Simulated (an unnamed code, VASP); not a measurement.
# TiTe2 in two plane-wave programs, part 2 of 2

One calculation is typed for both programs; each brings its own data sets. How far apart do they land? Of the first pair: The structure shown is the start of the unnamed-code relaxation below; VASP solves that cell, so the two are compared at the walk's first step.

VASP 6.6.1 and the unnamed code.

So far. Step 4 (Differences): The forces differ by 13 meV/Å r.m.s., which is 8.8 % of the r.m.s. force of 0.152 eV/Å (both taken over all components). Where the cell holds vacuum, a pressure given here is an average over it and none of the material. Step 6 (unnamed code: relaxation, LDA): This is the run of step 2 again, met here at its other cell.

## Step 7: VASP: single point, LDA, relaxed cell, pair 2

Level of this step: LDA, no spin polarisation; plane waves and PAW (Ti_sv, Te) (VASP).

The same cell, functional (in two slightly different forms), mesh and smearing now go to VASP, with its own data sets.

File INCAR:

```
SYSTEM = TiTe2
PREC = Accurate
ENCUT = 400
EDIFF = 1E-06
NELM = 120
ISMEAR = 0
SIGMA = 0.1
LREAL = .FALSE.
ALGO = Normal
GGA = PW92
NBANDS = 18
LASPH = .TRUE.
LORBIT = 11
LWAVE = .FALSE.
LCHARG = .FALSE.
ISIF = 2
LDIPOL = .TRUE.
IDIPOL = 3
DIPOL = 0.5 0.5 0.329
LVHAR = .TRUE.
GGA_COMPAT = .FALSE.
NELMDL = -8
KPAR = 2
```

File POSCAR:

```
TiTe2
1.0
    3.6259977115      0.0000000000      0.0000000000
   -1.8129988557      3.1402061322      0.0000000000
    0.0000000000      0.0000000000     30.4240000000
Ti Te
1 2
Direct
    0.0000000000      0.0000000000      0.3286878780
    0.3333333333      0.6666666667      0.3857894039
    0.6666666667      0.3333333333      0.2715863521
```

File KPOINTS:

```
Automatic mesh
0
Gamma
15 15 1
0 0 0
```

The projector-augmented-wave data sets are Ti_sv and Te (LDA family, release 64).

Started as:

```console
mpirun -np 2 vasp_std
```

Numbers of over 12 decimals in the logs are rounded to 6 here.

Output:

```text
[banner, memory and clock lines left out]
running    2 mpi-ranks, on    1 nodes
[...]
[... a notice as in an earlier step ...]

 LDA part: xc-table for (Slater(with rela. corr.)+PW92), standard interpolation
 POSCAR, INCAR and KPOINTS ok, starting setup
[...]
entering main loop
       N       E                     dE             d eps       ncg     rms          rms(c)
DAV:   1     0.138335065687E+03    0.13834E+03   -0.94156E+03  1196   0.811E+02
DAV:   2    -0.180263945849E+01   -0.14014E+03   -0.13793E+03  1310   0.215E+02
DAV:   3    -0.190648574601E+02   -0.17262E+02   -0.17195E+02  1778   0.674E+01
DAV:   4    -0.199710234254E+02   -0.90617E+00   -0.90277E+00  1318   0.153E+01
[...]
DAV:  25    -0.180665564670E+02   -0.39579E-05   -0.15445E-07   822   0.144E-03    0.877E-04
DAV:  26    -0.180665583675E+02   -0.19005E-05   -0.43129E-08   756   0.988E-04    0.117E-04
DAV:  27    -0.180665587388E+02   -0.37128E-06   -0.55844E-09   628   0.291E-04
   1 F= -.18066559E+02 E0= -.18063451E+02  d E =-.621578E-02
```

Parts of OUTCAR (step 7):

```text
  Total       -0.0135506     -0.0135506      0.0376764     -0.0000000      0.0000000      0.0000000
  in kB       -0.0626712     -0.0626712      0.1742521     -0.0000000      0.0000000      0.0000000
  external PRESSURE =       0.0163032 kB  Pullay stress =       0.0000000 kB

 POSITION                                       TOTAL-FORCE (eV/Angst)
 -----------------------------------------------------------------------------------
      0.00000      0.00000     10.00000        -0.000000      0.000000     -0.000000
     -0.00000      2.09347     11.73726         0.000000     -0.000000      0.032310
      1.81300      1.04674      8.26274         0.000000     -0.000000     -0.032310
 -----------------------------------------------------------------------------------
    total drift:                               -0.000000     -0.000000      0.000036

  FREE ENERGIE OF THE ION-ELECTRON SYSTEM (eV)
  ---------------------------------------------------
  free  energy   TOTEN  =       -18.0665587388 eV

  energy  without entropy=      -18.0603429541  energy(sigma->0) =      -18.06345085

[... 1 part as in an earlier step ...]

[... 2 further parts left out ...]
[key lines of the parts left out:]
E-fermi :  -2.2853
```

The run ends at a pressure of 0.00 GPa, with forces up to 0.032 eV/Å.

## Step 8: Differences

What differs besides the data sets and the points named for the pairs above, as far as they apply: the data sets hold 44 valence electrons in the unnamed code (on its PAW soft_1 files) and 24 in VASP. Total energies have different zeros and are not compared.

The largest component of a force difference here is 31 meV/Å. Where the cell holds vacuum, a pressure given here is an average over it and none of the material.

## Step 9: unnamed code: relaxation, LDA

This run makes the geometry at which the two programs are then compared.

The structure compared here is the end of the unnamed-code relaxation.

File input.yaml:

```yaml
crystal:
  lattice:
    - [3.6259977115, 0.0, 0.0]
    - [-1.8129988557, 3.1402061322, 0.0]
    - [0.0, 0.0, 30.424]
  atoms:
    - { symbol: Ti, position: [0.0, 0.0, 0.328687878] }
    - { symbol: Te, position: [0.3333333333, 0.6666666667, 0.3857894039] }
    - { symbol: Te, position: [0.6666666667, 0.3333333333, 0.2715863521] }
  periodic: [true, true, false]
kpoints:
  mp_grid: { grid: [18, 18, 1] }
hamiltonian:
  xc: lda
  pseudopotentials: { kind: paw, paw: { folder: soft_1 }, xc_functional: pbe }
scf:
  occupations: { method: methfessel_paxton, width: 0.2 }
output:
  forces: true
  stress: true
  eigenvalues: true
relax:
  adjacent_minimum: "off"
  f_tol: 0.001
  max_steps: 60
  cell: { stress_2d_tol: 0.002 }
```

Started as:

```console
dft run input.yaml --threads 4 --pin off --max-ram 16384MiB --backend cpu --events-out ev --progress --plain --runs-dir out
```

Output:

```text
[...]
Crystal: 3 atoms, lattice volume = 346.419 Å³
Basis set: ecut = 420 eV, 6653 PW (Γ)
Bands: 27, of which v1, the nominal top of the filled ones, is band 22 counted from 1 (21 counted from 0)
Symmetry: 12 space group operations
[...]
k-points: 37 of 324
[...]
--- Relaxed structure (4 steps of the walk, 4 accepted, 1 SCFs on fresh bases) ---
[...]
cell:  # Å, volume = 346.9816 Å³
    - [3.628940, -2.8891004476909077e-11, 0]
    - [-1.814470, 3.142754, 0]
    - [0, 0, 30.424]
  atoms:
    - { symbol: Ti, position: [0, 0, 0.328688] }
    - { symbol: Te, position: [0.333333, 0.666667, 0.385724] }
    - { symbol: Te, position: [0.666667, 0.333333, 0.271652] }
[key lines of the parts left out:]
SCF converged after 6 iterations
Free energy (F): -16106.787226 eV
Fermi energy:    -4.989014 eV
P = ½ c Tr σ = 0.0014 N/m
```

Elapsed: 29 s, on 4 threads of Arm Neoverse V2, shared host; peak memory 0.77 GiB.

## Step 10: VASP: single point, LDA, relaxed cell, pair 3

The same cell, functional (in two slightly different forms), mesh and smearing now go to VASP, with its own data sets.

INCAR: that of step 7 with these lines changed.

```diff
@@ -5,4 +5,4 @@
 NELM = 120
-ISMEAR = 0
-SIGMA = 0.1
+ISMEAR = 1
+SIGMA = 0.2
 LREAL = .FALSE.
```

File POSCAR:

```
TiTe2
1.0
    3.6289399246      0.0000000000      0.0000000000
   -1.8144699623      3.1427541635      0.0000000000
    0.0000000000      0.0000000000     30.4240000000
Ti Te
1 2
Direct
    0.0000000000      0.0000000000      0.3286878780
    0.3333333333      0.6666666667      0.3857238736
    0.6666666667      0.3333333333      0.2716518824
```

File KPOINTS:

```
Automatic mesh
0
Gamma
18 18 1
0 0 0
```

Started as:

```console
mpirun -np 2 vasp_std
```

Output:

```text
[... set-up lines as in an earlier step ...]
 entering main loop
       N       E                     dE             d eps       ncg     rms          rms(c)
DAV:   1     0.141214277360E+03    0.14121E+03   -0.92949E+03  1644   0.807E+02
DAV:   2    -0.116220198581E+01   -0.14238E+03   -0.13982E+03  1756   0.217E+02
DAV:   3    -0.189856545561E+02   -0.17823E+02   -0.17738E+02  2432   0.680E+01
DAV:   4    -0.199673818988E+02   -0.98173E+00   -0.97777E+00  1806   0.156E+01
[...]
DAV:  25    -0.180597907907E+02   -0.59259E-05   -0.28623E-07  1108   0.205E-03    0.920E-04
DAV:  26    -0.180597923469E+02   -0.15562E-05   -0.29341E-08  1042   0.773E-04    0.406E-04
DAV:  27    -0.180597931064E+02   -0.75954E-06   -0.14159E-08   906   0.461E-04
   1 F= -.18059793E+02 E0= -.18060479E+02  d E =0.205686E-02
```

From OUTCAR (step 10):

```text
  Total       -0.0130068     -0.0130068      0.0345459      0.0000000      0.0000000     -0.0000000
  in kB       -0.0600583     -0.0600583      0.1595146      0.0000000      0.0000000     -0.0000000
  external PRESSURE =       0.0131327 kB  Pullay stress =       0.0000000 kB

 POSITION                                       TOTAL-FORCE (eV/Angst)
 -----------------------------------------------------------------------------------
      0.00000      0.00000     10.00000        -0.000000      0.000000     -0.000000
     -0.00000      2.09517     11.73526         0.000000     -0.000000      0.031347
      1.81447      1.04758      8.26474        -0.000000      0.000000     -0.031347
 -----------------------------------------------------------------------------------
    total drift:                               -0.000000     -0.000000      0.000043

  FREE ENERGIE OF THE ION-ELECTRON SYSTEM (eV)
  ---------------------------------------------------
  free  energy   TOTEN  =       -18.0597931064 eV

  energy  without entropy=      -18.0618499646  energy(sigma->0) =      -18.06047873

[... 3 further parts left out ...]
[key lines of the parts left out:]
E-fermi :  -2.3130
```

The run ends at a pressure of 0.00 GPa, with forces up to 0.031 eV/Å.

## Step 11: Comparison

What differs besides the data sets and the points named for the pairs above, as far as they apply: the data sets hold 44 valence electrons in the unnamed code (on its PAW soft_1 files) and 24 in VASP; the cutoff is 420 eV in the unnamed code and 400 eV in VASP. Total energies have different zeros and are not compared.

The largest component of a force difference here is 31 meV/Å. Where the cell holds vacuum, a pressure given here is an average over it and none of the material.

## Step 12: Summary of results

* r.m.s. force difference (single point, LDA, start cell, pair 1): 13 meV/Å
* r.m.s. force difference (single point, LDA, relaxed cell, pair 2): 15 meV/Å
* r.m.s. force difference (single point, LDA, relaxed cell, pair 3): 15 meV/Å

What this shows: The r.m.s. force difference is 15 meV/Å (single point, LDA, relaxed cell, pair 2), beyond the 12 meV/Å picked in this series as the mark of a large difference. The data sets hold unlike numbers of valence electrons (44 in the unnamed code and 24 in VASP), so part of the differences may come from the potentials. Single point, LDA, start cell, pair 1, VASP with the data sets Ti and Te_sv_GW and a cutoff of 520 eV: r.m.s. force difference goes from 13 to 20 meV/Å. What causes the difference of the single point, LDA, relaxed cell, pair 2 pair stays open here. What causes the difference of the single point, LDA, relaxed cell, pair 3 pair stays open here. Such differences can come from data sets, numerical settings and the points named under the comparisons, not from the functional's error against experiment.

[Lines on the potential files, build, host, timing and source positions are cut from VASP's logs without a mark.]

[Logs are printed without paths, hosts, clocks, repeated set-up lines and the standing remarks that a program may print on its own settings, such as how far it seeks lower states.]

[Hosts, paths, dates, database ids (printed as entryN), source tags and the programs' standing remarks are cut or masked in the printed files.]

[VASP runs that did not converge can be left out without a line of their own.]
